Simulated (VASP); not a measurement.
# LiVSe3: single point with PBE

Crystal: LiVSe3.

```xyz
5
Lattice="4.9681 0.0000 0.0000 0.0000 4.9681 0.0000 0.0000 0.0000 4.9681" Properties=species:S:1:pos:R:3 pbc="T T T"
Li    0.0000    0.0000    0.0000
V     2.4840    2.4840    2.4840
Se    2.4840    2.4840    0.0000
Se    2.4840    0.0000    2.4840
Se    0.0000    2.4840    2.4840
```

The cell comes from a database or a generator and needn't be the stable form of this composition.

- Program: VASP 6.6.1
- Task: single point
- Functional: PBE
- Potentials or basis: VASP PAW PBE potentials, release 64 (Li_sv, V_sv, Se)
- Cutoff: 520 eV
- k mesh: 4 × 4 × 4
- Occupations: gaussian, width 0.05 eV
- Spin: no spin polarisation
- Dipole correction: no
- Further INCAR settings: ALGO = Normal; EDIFF = 1e-07; NBANDS = 25

```json
{
  "Band gap on the k mesh": "none (metal or under the smearing width)"
}
```

Levels at points of the mesh, in eV from the Fermi level:
| k point | band 14 | band 15 | band 16 | band 17 | band 18 | band 19 | band 20 | band 21 |
| --- | --- | --- | --- | --- | --- | --- | --- | --- |
| (0.00, 0.00, 0.00) | -0.83 | -0.78 | -0.78 | -0.78 | -0.15 | -0.15 | -0.15 | 0.16 |
| (0.50, 0.00, 0.00) | -2.50 | -1.36 | -0.76 | -0.33 | -0.33 | 0.17 | 0.79 | 0.79 |
| (0.50, 0.50, 0.00) | -2.52 | -1.92 | -1.92 | 0.54 | 0.61 | 0.67 | 0.84 | 0.84 |
| (0.50, 0.50, 0.50) | -3.56 | 0.59 | 0.59 | 0.59 | 0.65 | 0.65 | 0.65 | 2.22 |

Run time: 44 s on 1 thread of Intel(R) Xeon(R) Platinum 8259CL CPU @ 2.50GHz (Skylake/Cascade Lake) (shared host), peak memory 0.25 GiB.

Caveat: the run has no spin polarisation. With open d or f shells a metallic result of PBE can be an artefact of self-interaction; +U or a hybrid may open a gap.
